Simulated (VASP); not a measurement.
Level of theory: PBE GGA, VASP's PBE PAW potentials (set 64) (plane waves; VASP).

A VASP calculation is set up with these files.

**INCAR**
```
ALGO = Normal
DIPOL = 0.5 0.5 0.5
EDIFF = 1E-6
ENCUT = 400
GGA = PE
IDIPOL = 3
ISMEAR = 0
LASPH = T
LCHARG = F
LDIPOL = T
LMAXMIX = 4
LORBIT = 11
LREAL = F
LVHAR = T
LWAVE = F
NELM = 100
NELMIN = 4
PREC = Normal
SIGMA = 0.05
SYSTEM = PbSe(110) slab
```

**POSCAR**
```
PbSe(110) slab
1
    4.3957080720     0.0000000000     0.0000000000
    0.0000000000     6.2164692546     0.0000000000
    0.0000000000     0.0000000000    32.8192745078
Pb Se
8 8
Direct
  0.0000000000   0.0000000000   0.2677721884
  0.5000000000   0.5000000000   0.3234933879
  0.0000000000   0.0000000000   0.4030384417
  0.5000000000   0.5000000000   0.4617141734
  0.0000000000   0.0000000000   0.5382858266
  0.5000000000   0.5000000000   0.5969615583
  0.0000000000   0.0000000000   0.6765066121
  0.5000000000   0.5000000000   0.7322278116
  0.5000000000   0.0000000000   0.3252245575
  0.0000000000   0.5000000000   0.2654254809
  0.5000000000   0.0000000000   0.4631532845
  0.0000000000   0.5000000000   0.4016544485
  0.5000000000   0.0000000000   0.5983455515
  0.0000000000   0.5000000000   0.5368467155
  0.5000000000   0.0000000000   0.7345745191
  0.0000000000   0.5000000000   0.6747754425
```

### KPOINTS
```
Automatic mesh
0
Gamma
5 4 1
0 0 0
```

POTCAR, in this order: Pb_d Se (PBE.64 set). Program: vasp_std. Read from the step before: WAVECAR.

**Question.** Estimate the energy per atom (σ→0).

**Answer.** 
```json
{
 "energy per atom (σ→0)": "-4.035 eV/atom"
}
```

File OSZICAR:
```
       N       E                     dE             d eps       ncg     rms          rms(c)
DAV:   1    -0.645580665493E+02   -0.64558E+02   -0.95746E-05  2480   0.525E-02    0.126E-02
DAV:   2    -0.645580355028E+02    0.31046E-04   -0.49014E-05  2400   0.489E-02    0.496E-03
DAV:   3    -0.645580357109E+02   -0.20801E-06   -0.11174E-05  1656   0.986E-03    0.486E-03
DAV:   4    -0.645580356131E+02    0.97716E-07   -0.72824E-07  1248   0.416E-03
   1 F= -.64558036E+02 E0= -.64558036E+02  d E =-.541084E-11
```

The cell is a thin slab with vacuum, built from PbSe (rock salt): (110) face.
